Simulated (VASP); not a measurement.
Output of a VASP run:

### OSZICAR
```
       N       E                     dE             d eps       ncg     rms          rms(c)
DAV:   1     0.204734006372E+03    0.20473E+03   -0.14865E+04  1262   0.215E+03
DAV:   2     0.114502456328E+02   -0.19328E+03   -0.19097E+03  1264   0.432E+02
DAV:   3    -0.793214325773E+01   -0.19382E+02   -0.19280E+02  1396   0.145E+02
DAV:   4    -0.854052540839E+01   -0.60838E+00   -0.60761E+00  1466   0.287E+01
DAV:   5    -0.855931630503E+01   -0.18791E-01   -0.18790E-01  1608   0.491E+00    0.319E+00
DAV:   6    -0.849208153795E+01    0.67235E-01   -0.44886E-02  1614   0.306E+00    0.181E+00
DAV:   7    -0.845904012001E+01    0.33041E-01   -0.60031E-02  1380   0.293E+00    0.170E-01
DAV:   8    -0.845995573437E+01   -0.91561E-03   -0.69898E-03  1340   0.115E+00    0.626E-02
DAV:   9    -0.846023353387E+01   -0.27780E-03   -0.39055E-04  1588   0.151E-01    0.174E-02
DAV:  10    -0.846024011020E+01   -0.65763E-05   -0.22103E-05  1518   0.480E-02    0.585E-03
DAV:  11    -0.846024177281E+01   -0.16626E-05   -0.25574E-06  1028   0.121E-02    0.112E-03
DAV:  12    -0.846024182624E+01   -0.53427E-07   -0.24573E-07   724   0.748E-03
   1 F= -.84602418E+01 E0= -.84601496E+01  d E =-.846024E+01
       N       E                     dE             d eps       ncg     rms          rms(c)
DAV:   1    -0.846245351278E+01   -0.22117E-02   -0.47969E-02  1394   0.381E+00    0.248E-01
DAV:   2    -0.846069465294E+01    0.17589E-02   -0.31506E-03  1590   0.983E-01    0.111E-01
DAV:   3    -0.846029603659E+01    0.39862E-03   -0.12416E-03  1634   0.588E-01    0.160E-02
DAV:   4    -0.846028097347E+01    0.15063E-04   -0.51757E-05  1392   0.947E-02    0.420E-03
DAV:   5    -0.846028048738E+01    0.48609E-06   -0.22217E-06  1016   0.185E-02
   2 F= -.84602805E+01 E0= -.84601997E+01  d E =-.386611E-04
       N       E                     dE             d eps       ncg     rms          rms(c)
DAV:   1    -0.846042097597E+01   -0.14000E-03   -0.30359E-03  1394   0.960E-01    0.622E-02
DAV:   2    -0.846031203155E+01    0.10894E-03   -0.19993E-04  1588   0.248E-01    0.277E-02
DAV:   3    -0.846028601621E+01    0.26015E-04   -0.78852E-05  1624   0.148E-01    0.401E-03
DAV:   4    -0.846028334431E+01    0.26719E-05   -0.30296E-06   978   0.234E-02    0.117E-03
DAV:   5    -0.846028299573E+01    0.34859E-06   -0.33350E-07   630   0.858E-03
   3 F= -.84602830E+01 E0= -.84601993E+01  d E =-.411695E-04
```

**OUTCAR**
```
------------------------ aborting loop because EDIFF is reached ----------------------------------------
  FORCE on cell =-STRESS in cart. coord.  units (eV):
  Direction    XX          YY          ZZ          XY          YZ          ZX
  --------------------------------------------------------------------------------------
  Total       -0.0113016     -0.0113016     -0.0113016      0.0000000      0.0000000      0.0000000
  in kB       -0.2592402     -0.2592402     -0.2592402      0.0000000      0.0000000      0.0000000
  external PRESSURE =      -0.2592402 kB  Pullay stress =       0.0000000 kB
  volume of cell :       69.85
      direct lattice vectors                 reciprocal lattice vectors
    -0.000000000  3.268678533  3.268678533    -0.152967016  0.152967016  0.152967016
     3.268678533  0.000000000  3.268678533     0.152967016 -0.152967016  0.152967016
     3.268678533  3.268678533 -0.000000000     0.152967016  0.152967016 -0.152967016
 POSITION                                       TOTAL-FORCE (eV/Angst)
 -----------------------------------------------------------------------------------
      3.26868      3.26868      3.26868        -0.000000      0.000000     -0.000000
      4.90302      4.90302      4.90302         0.000000     -0.000000      0.000000
 -----------------------------------------------------------------------------------
    total drift:                                0.000000      0.000000      0.000000
  FREE ENERGIE OF THE ION-ELECTRON SYSTEM (eV)
  ---------------------------------------------------
  free  energy   TOTEN  =        -8.4602829957 eV

  energy  without entropy=       -8.4600318578  energy(sigma->0) =       -8.46019928

 reached required accuracy - stopping structural energy minimisation
```
(Selected blocks of OUTCAR.)

**POSCAR**
```
Sn
1
    0.0000000000     3.2708371442     3.2708371442
    3.2708371442    -0.0000000000     3.2708371442
    3.2708371442     3.2708371442     0.0000000000
Sn
2
Direct
  0.5000000000   0.5000000000   0.5000000000
  0.7500000000   0.7500000000   0.7500000000
```

Task: Reconstruct the remaining input files.

Result: Several could match; the one computed here: the input of the run itself, PBEsol GGA, plane waves, VASP's PBE PAW potentials (set 64).

**KPOINTS**
```
Automatic mesh
0
Gamma
9 9 9
0 0 0
```

### INCAR
```
# general
SYSTEM   =  Sn
PREC     =  Accurate
ENCUT    =  480   # plane-wave cut-off (eV)
LREAL    =  .FALSE.   # projection in real space or not
LASPH    =  .TRUE.   # aspherical one-centre terms

# electronic loop
EDIFF    =  1E-6
NELM     =  100   # most electronic steps
ALGO     =  Normal   # blocked Davidson
LMAXMIX  =  4   # l cut-off of mixed one-centre charges

# smearing
ISMEAR   =  1   # Methfessel-Paxton
SIGMA    =  0.1

# functional
GGA      =  PS

# ions
IBRION   =  2   # conjugate gradients
NSW      =  60   # most ionic steps
ISIF     =  3   # ions, shape and volume
EDIFFG   =  -0.01

# output
LWAVE    =  .FALSE.
LCHARG   =  .FALSE.
```

POTCAR, in this order: Sn_d (PBE.64 set). Program: vasp_std.

The compound is Sn in the diamond structure, grey tin, stable below 13 °C. This run relaxes it. Symmetry was kept, so distortions that lower it aren't found. The start is the result of an earlier pass.
